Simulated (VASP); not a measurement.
Wanted: the native input for a VASP 6.6.1 run.

```
Task                      : relaxation of the atoms
Functional                : PBE
Dispersion                : D3(BJ)
Potentials or basis       : VASP PAW PBE potentials, release 64 (Al, O, Cl, B)
Cutoff                    : 400 eV
k mesh                    : 1 × 1 × 1
Occupations               : gaussian, width 0.05 eV
Spin                      : no spin polarisation
Atoms held fixed (from 0) : [0, 3, 4, 24, 25, 26, 6, 9, 10, 33, 34, 35, 12, 15, 16, 42, 43, 44, 18, 21, 22, 51, 52, 53]
Further INCAR settings    : LREAL = Auto; ALGO = Fast; EDIFF = 1e-06; ISYM = 0; IBRION = 2; EDIFFG = -0.03; NSW = 120
```

The structure of Al24BCl3O36 lies in POSCAR:

```
Al24BCl3O36
1.0
    9.5180000000      0.0000000000      0.0000000000
   -4.7590000000      8.2428297932      0.0000000000
    0.0000000000      0.0000000000     21.5063455467
Al O Cl B
24 36 3 1
Selective dynamics
Direct
    0.0000000000      0.0000000000      0.2169204738  F F F
    0.3333333333      0.1666666667      0.2948515296  T T T
    0.0000000000      0.0000000000      0.3955272423  T T T
    0.3333333333      0.1666666667      0.1162447611  F F F
    0.1666666667      0.3333333333      0.1941758168  F F F
    0.1666666667      0.3333333333      0.3175961866  T T T
    0.0000000000      0.5000000000      0.2169204738  F F F
    0.3333333333      0.6666666667      0.2948515296  T T T
    0.0000000000      0.5000000000      0.3955272423  T T T
    0.3333333333      0.6666666667      0.1162447611  F F F
    0.1666666667      0.8333333333      0.1941758168  F F F
    0.1666666667      0.8333333333      0.3175961866  T T T
    0.5000000000      0.0000000000      0.2169204738  F F F
    0.8333333333      0.1666666667      0.2948515296  T T T
    0.5000000000      0.0000000000      0.3955272423  T T T
    0.8333333333      0.1666666667      0.1162447611  F F F
    0.6666666667      0.3333333333      0.1941758168  F F F
    0.6666666667      0.3333333333      0.3175961866  T T T
    0.5000000000      0.5000000000      0.2169204738  F F F
    0.8333333333      0.6666666667      0.2948515296  T T T
    0.5000000000      0.5000000000      0.3955272423  T T T
    0.8333333333      0.6666666667      0.1162447611  F F F
    0.6666666667      0.8333333333      0.1941758168  F F F
    0.6666666667      0.8333333333      0.3175961866  T T T
    0.1531200000      0.0000000000      0.1552102890  F F F
    0.0000000000      0.1531200000      0.1552102890  F F F
    0.3468800000      0.3468800000      0.1552102890  F F F
    0.4864533333      0.1666666667      0.3565617145  T T T
    0.3333333333      0.3197866667      0.3565617145  T T T
    0.1802133333      0.0135466667      0.3565617145  T T T
    0.0135466667      0.3333333333      0.2558860017  T T T
    0.1666666667      0.1802133333      0.2558860017  T T T
    0.3197866667      0.4864533333      0.2558860017  T T T
    0.1531200000      0.5000000000      0.1552102890  F F F
    0.0000000000      0.6531200000      0.1552102890  F F F
    0.3468800000      0.8468800000      0.1552102890  F F F
    0.4864533333      0.6666666667      0.3565617145  T T T
    0.3333333333      0.8197866667      0.3565617145  T T T
    0.1802133333      0.5135466667      0.3565617145  T T T
    0.0135466667      0.8333333333      0.2558860017  T T T
    0.1666666667      0.6802133333      0.2558860017  T T T
    0.3197866667      0.9864533333      0.2558860017  T T T
    0.6531200000      0.0000000000      0.1552102890  F F F
    0.5000000000      0.1531200000      0.1552102890  F F F
    0.8468800000      0.3468800000      0.1552102890  F F F
    0.9864533333      0.1666666667      0.3565617145  T T T
    0.8333333333      0.3197866667      0.3565617145  T T T
    0.6802133333      0.0135466667      0.3565617145  T T T
    0.5135466667      0.3333333333      0.2558860017  T T T
    0.6666666667      0.1802133333      0.2558860017  T T T
    0.8197866667      0.4864533333      0.2558860017  T T T
    0.6531200000      0.5000000000      0.1552102890  F F F
    0.5000000000      0.6531200000      0.1552102890  F F F
    0.8468800000      0.8468800000      0.1552102890  F F F
    0.9864533333      0.6666666667      0.3565617145  T T T
    0.8333333333      0.8197866667      0.3565617145  T T T
    0.6802133333      0.5135466667      0.3565617145  T T T
    0.5135466667      0.8333333333      0.2558860017  T T T
    0.6666666667      0.6802133333      0.2558860017  T T T
    0.8197866667      0.9864533333      0.2558860017  T T T
    0.5000000000      0.5000000000      0.4992175692  T T T
    0.3988221284      0.2083756416      0.4657659049  T T T
    0.2678443386      0.4311974865      0.4657659073  T T T
    0.3333333333      0.3197866667      0.4263085711  T T T
```

The cell was built by a generator and needn't be a form met in nature.

The input as run:

INCAR

```
ALGO     = Fast           # electronic algorithm
EDIFF    = 1E-6           # SCF threshold, eV
EDIFFG   = -0.03          # ionic threshold
ENCUT    = 400            # plane-wave cutoff, eV
GGA      = PE             # functional
IBRION   = 2              # ionic algorithm
ISIF     = 2              # what is computed and relaxed
ISMEAR   = 0              # smearing method
ISYM     = 0            
IVDW     = 12             # dispersion correction
LASPH    = True           # aspherical terms in the spheres
LCHARG   = False          # write CHGCAR
LREAL    = Auto         
LWAVE    = False          # write WAVECAR
NELM     = 80             # most SCF steps
NSW      = 120            # ionic steps
PREC     = Accurate       # precision mode
SIGMA    = 0.05           # smearing width, eV
```

KPOINTS

```
k-points
0
Gamma
  1 1 1
```

Potentials or basis: VASP PAW PBE potentials, release 64 (Al, O, Cl, B).

Run with:

```sh
$ cat potpaw_PBE.64/Al/POTCAR potpaw_PBE.64/O/POTCAR potpaw_PBE.64/Cl/POTCAR potpaw_PBE.64/B/POTCAR > POTCAR
$ mpirun -np 8 vasp_gam > vasp.out
```

It gave:

```json
{"Energy gained by relaxing": "258.5 meV/atom", "Ionic steps": "59", "Band gap on the k mesh": "0.50 eV, direct", "Dispersion energy per atom": "-0.163 eV"}
```

It took 56 min on 8 MPI ranks on Intel(R) Xeon(R) Platinum 8259CL CPU @ 2.50GHz (Skylake/Cascade Lake) (shared host), peak memory 0.45 GiB a rank.
